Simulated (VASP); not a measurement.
These are PBE GGA, VASP's PBE PAW potentials (set 64) (plane waves; VASP) values and carry that method's errors.

VASP ran on this input.

INCAR:
```
# general
SYSTEM  = Ga8As8
PREC    = Accurate
ENCUT   = 400
LREAL   = Auto
LASPH   = T

# electronic loop
EDIFF   = 1E-6
NELM    = 100
ALGO    = Normal
LMAXMIX = 4

# smearing
ISMEAR  = 0
SIGMA   = 0.05

# functional
GGA     = PE

# output
LWAVE   = T
LCHARG  = F
```

### POSCAR
```
Ga8As8
1
    0.0000000000     5.7438559059     5.7438559059
    5.7438559059     0.0000000000     5.7438559059
    5.7438559059     5.7438559059     0.0000000000
Ga As
8 8
Direct
  0.0000000000   0.0000000000   0.0000000000
  0.0000000000   0.0000000000   0.5000000000
  0.0000000000   0.5000000000   0.0000000000
  0.0000000000   0.5000000000   0.5000000000
  0.5000000000   0.0000000000   0.0000000000
  0.5000000000   0.0000000000   0.5000000000
  0.5000000000   0.5000000000   0.0000000000
  0.5000000000   0.5000000000   0.5000000000
  0.1250000000   0.1250000000   0.1250000000
  0.1250000000   0.1250000000   0.6250000000
  0.1250000000   0.6250000000   0.1250000000
  0.1250000000   0.6250000000   0.6250000000
  0.6250000000   0.1250000000   0.1250000000
  0.6250000000   0.1250000000   0.6250000000
  0.6250000000   0.6250000000   0.1250000000
  0.6250000000   0.6250000000   0.6250000000
```

File KPOINTS:
```
Automatic mesh
0
Gamma
4 4 4
0 0 0
```

POTCAR, in this order: Ga_d As (PBE.64 set). Program: vasp_std.

The resulting files:

### OSZICAR
```
       N       E                     dE             d eps       ncg     rms          rms(c)
DAV:   1     0.138080596091E+04    0.13808E+04   -0.53489E+04  1490   0.201E+03
DAV:   2     0.218848706015E+03   -0.11620E+04   -0.11245E+04  1472   0.579E+02
DAV:   3    -0.436778610422E+02   -0.26253E+03   -0.24726E+03  1656   0.188E+02
DAV:   4    -0.660519413345E+02   -0.22374E+02   -0.21962E+02  1656   0.537E+01
DAV:   5    -0.673519999217E+02   -0.13001E+01   -0.12933E+01  1800   0.137E+01    0.797E+00
DAV:   6    -0.662725312701E+02    0.10795E+01   -0.23327E+00  1930   0.111E+01    0.450E+00
DAV:   7    -0.661553362668E+02    0.11720E+00   -0.10959E+00  1616   0.302E+00    0.147E+00
DAV:   8    -0.661656583100E+02   -0.10322E-01   -0.20593E-01  1590   0.339E+00    0.297E-01
DAV:   9    -0.661668378623E+02   -0.11796E-02   -0.33909E-02  1584   0.164E+00    0.125E-01
DAV:  10    -0.661674920814E+02   -0.65422E-03   -0.52259E-03  1540   0.387E-01    0.667E-02
DAV:  11    -0.661681392105E+02   -0.64713E-03   -0.14575E-03  1592   0.167E-01    0.121E-02
DAV:  12    -0.661681535720E+02   -0.14361E-04   -0.16470E-04  1662   0.867E-02    0.488E-03
DAV:  13    -0.661681568794E+02   -0.33074E-05   -0.36638E-05  1704   0.343E-02    0.235E-03
DAV:  14    -0.661681582213E+02   -0.13419E-05   -0.31411E-06  1150   0.118E-02    0.490E-04
DAV:  15    -0.661681582341E+02   -0.12817E-07   -0.52677E-07   848   0.470E-03
   1 F= -.66168158E+02 E0= -.66168113E+02  d E =-.898769E-04
```

**OUTCAR**
```
------------------------ aborting loop because EDIFF is reached ----------------------------------------
  FORCE on cell =-STRESS in cart. coord.  units (eV):
  Direction    XX          YY          ZZ          XY          YZ          ZX
  --------------------------------------------------------------------------------------
  Total        0.0714839      0.0714839      0.0714839      0.0000000      0.0000000     -0.0000000
  in kB        0.3021888      0.3021888      0.3021888      0.0000000      0.0000000     -0.0000000
  external PRESSURE =       0.3021888 kB  Pullay stress =       0.0000000 kB
  volume of cell :      379.00
      direct lattice vectors                 reciprocal lattice vectors
     0.000000000  5.743855906  5.743855906    -0.087049537  0.087049537  0.087049537
     5.743855906  0.000000000  5.743855906     0.087049537 -0.087049537  0.087049537
     5.743855906  5.743855906  0.000000000     0.087049537  0.087049537 -0.087049537
  FREE ENERGIE OF THE ION-ELECTRON SYSTEM (eV)
  ---------------------------------------------------
  free  energy   TOTEN  =       -66.1681582341 eV

  energy  without entropy=      -66.1680683573  energy(sigma->0) =      -66.16811330
```
(Selected blocks of OUTCAR.)

The cell is a supercell.
